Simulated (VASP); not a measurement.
The input files of a VASP run:

**INCAR**
```
SYSTEM = ZrSe2
PREC = Accurate
ENCUT = 400
EDIFF = 1E-6
NELM = 100
ALGO = Normal
LREAL = .FALSE.
LASPH = .TRUE.
ISMEAR = 0
SIGMA = 0.05
GGA = PE
LMAXMIX = 4
LWAVE = .FALSE.
LCHARG = .FALSE.
ISIF = 2
IBRION = 2
NSW = 40
EDIFFG = 0.01
```

**POSCAR**
```
ZrSe2
1
    1.8850000000    -3.2649160000     0.0000000000
    1.8850000000     3.2649160000     0.0000000000
    0.0000000000     0.0000000000     6.1400000000
Zr Se
1 2
Direct
  0.0241730739   0.0394874036   0.0000000000
  0.3333330000   0.6666670000   0.2550000000
  0.6666670000   0.3333330000   0.7450000000
```

**KPOINTS**
```
Automatic mesh
0
Gamma
6 6 4
0 0 0
```

POTCAR, in this order: Zr_sv Se (PBE.64 set). Program: vasp_std.

The run wrote:

**standard output**
```
 POSCAR found type information on POSCAR ZrSe
 POSCAR found :  2 types and       3 ions
 Reading from existing POTCAR
 Reading from existing POTCAR
 LDA part: xc-table for (Slater+PW92), standard interpolation
 POSCAR, INCAR and KPOINTS ok, starting setup
 WAVECAR not read
 entering main loop
       N       E                     dE             d eps       ncg     rms          rms(c)
DAV:   1     0.142407086622E+03    0.14241E+03   -0.10237E+04  2440   0.111E+03
DAV:   2    -0.130138513803E+02   -0.15542E+03   -0.15328E+03  3264   0.280E+02
DAV:   3    -0.209790587158E+02   -0.79652E+01   -0.79543E+01  4352   0.571E+01
DAV:   4    -0.210620174072E+02   -0.82959E-01   -0.82949E-01  3176   0.607E+00
DAV:   5    -0.210637658157E+02   -0.17484E-02   -0.17484E-02  3816   0.626E-01    0.141E+01
DAV:   6    -0.195764523184E+02    0.14873E+01   -0.71982E+00  2960   0.142E+01    0.581E+00
DAV:   7    -0.195162650343E+02    0.60187E-01   -0.47563E-01  2968   0.417E+00    0.267E+00
DAV:   8    -0.195164945823E+02   -0.22955E-03   -0.96040E-02  3496   0.192E+00    0.540E-01
DAV:   9    -0.195176692200E+02   -0.11746E-02   -0.98237E-03  3176   0.773E-01    0.218E-01
DAV:  10    -0.195179192104E+02   -0.24999E-03   -0.91747E-04  3968   0.251E-01    0.770E-02
DAV:  11    -0.195179031445E+02    0.16066E-04   -0.41249E-05  2824   0.460E-02    0.246E-02
DAV:  12    -0.195179164484E+02   -0.13304E-04   -0.33170E-05  3088   0.392E-02    0.779E-03
DAV:  13    -0.195179171470E+02   -0.69860E-06   -0.91173E-07  2560   0.652E-03
   1 F= -.19517917E+02 E0= -.19517917E+02  d E =-.195179E+02
 bond charge predicted
       N       E                     dE             d eps       ncg     rms          rms(c)
DAV:   1    -0.195280648446E+02   -0.10148E-01   -0.18866E+00  2432   0.128E+01    0.451E-01
DAV:   2    -0.195334924300E+02   -0.54276E-02   -0.63096E-02  3312   0.211E+00    0.259E-01
DAV:   3    -0.195334265798E+02    0.65850E-04   -0.73487E-04  3536   0.191E-01    0.167E-01
DAV:   4    -0.195334172066E+02    0.93731E-05   -0.31241E-04  3416   0.114E-01    0.210E-02
DAV:   5    -0.195334142796E+02    0.29270E-05   -0.42002E-05  3144   0.390E-02    0.113E-02
DAV:   6    -0.195334129467E+02    0.13330E-05   -0.50805E-06  2808   0.155E-02    0.620E-03
DAV:   7    -0.195334127504E+02    0.19623E-06   -0.99545E-07  1936   0.625E-03
   2 F= -.19533413E+02 E0= -.19533413E+02  d E =-.154956E-01
 trial-energy change:   -0.015496  1 .order   -0.015668   -0.021361   -0.009975
 bond charge predicted
       N       E                     dE             d eps       ncg     rms          rms(c)
DAV:   1    -0.195322116957E+02    0.12013E-02   -0.21873E+00  2448   0.138E+01    0.465E-01
DAV:   2    -0.195385900868E+02   -0.63784E-02   -0.73100E-02  3336   0.227E+00    0.261E-01
DAV:   3    -0.195385130501E+02    0.77037E-04   -0.82902E-04  3520   0.203E-01    0.169E-01
DAV:   4    -0.195385018216E+02    0.11228E-04   -0.35203E-04  3416   0.121E-01    0.237E-02
DAV:   5    -0.195384995275E+02    0.22941E-05   -0.47744E-05  3144   0.412E-02    0.119E-02
DAV:   6    -0.195384980970E+02    0.14305E-05   -0.57370E-06  2856   0.166E-02    0.649E-03
DAV:   7    -0.195384978904E+02    0.20660E-06   -0.11014E-06  1960   0.660E-03
   3 F= -.19538498E+02 E0= -.19538494E+02  d E =-.205807E-01
 reached required accuracy - stopping structural energy minimisation
```

File OUTCAR:
```
------------------------ aborting loop because EDIFF is reached ----------------------------------------
  FORCE on cell =-STRESS in cart. coord.  units (eV):
  Direction    XX          YY          ZZ          XY          YZ          ZX
  --------------------------------------------------------------------------------------
  Total        0.5671007      0.6161308      0.6237982     -0.0307223     -0.0473740     -0.0544311
  in kB       12.0223413     13.0617624     13.2243081     -0.6513018     -1.0043133     -1.1539207
  external PRESSURE =      12.7694706 kB  Pullay stress =       0.0000000 kB
  volume of cell :       75.58
      direct lattice vectors                 reciprocal lattice vectors
     1.885000000 -3.264916000  0.000000000     0.265251989 -0.153143297  0.000000000
     1.885000000  3.264916000  0.000000000     0.265251989  0.153143297  0.000000000
     0.000000000  0.000000000  6.140000000     0.000000000  0.000000000  0.162866450
  FREE ENERGIE OF THE ION-ELECTRON SYSTEM (eV)
  ---------------------------------------------------
  free  energy   TOTEN  =       -19.5384978904 eV

  energy  without entropy=      -19.5384896997  energy(sigma->0) =      -19.53849380

 reached required accuracy - stopping structural energy minimisation
```
(Selected blocks of OUTCAR.)

Task: The run ends quietly. Is anything wrong with it?

Result: The cause: EDIFFG is positive, so the stop tests the energy change and not the forces. The run ends without an error. Against the sound run, the energy per atom (σ→0) increases by 0.002 eV/atom; the pressure falls by 0.38 GPa; the band gap rises by 0.02 eV. To mend it, set EDIFFG = -0.01.

The mended run (PBE GGA, plane waves, VASP's PBE PAW potentials (set 64)) converges, and its OSZICAR ends with
```
  11 F= -.19543518E+02 E0= -.19543508E+02  d E =-.108391E-04
```

The compound is ZrSe2 in the 1T layered structure. In the starting cell atoms are displaced from their ideal sites.
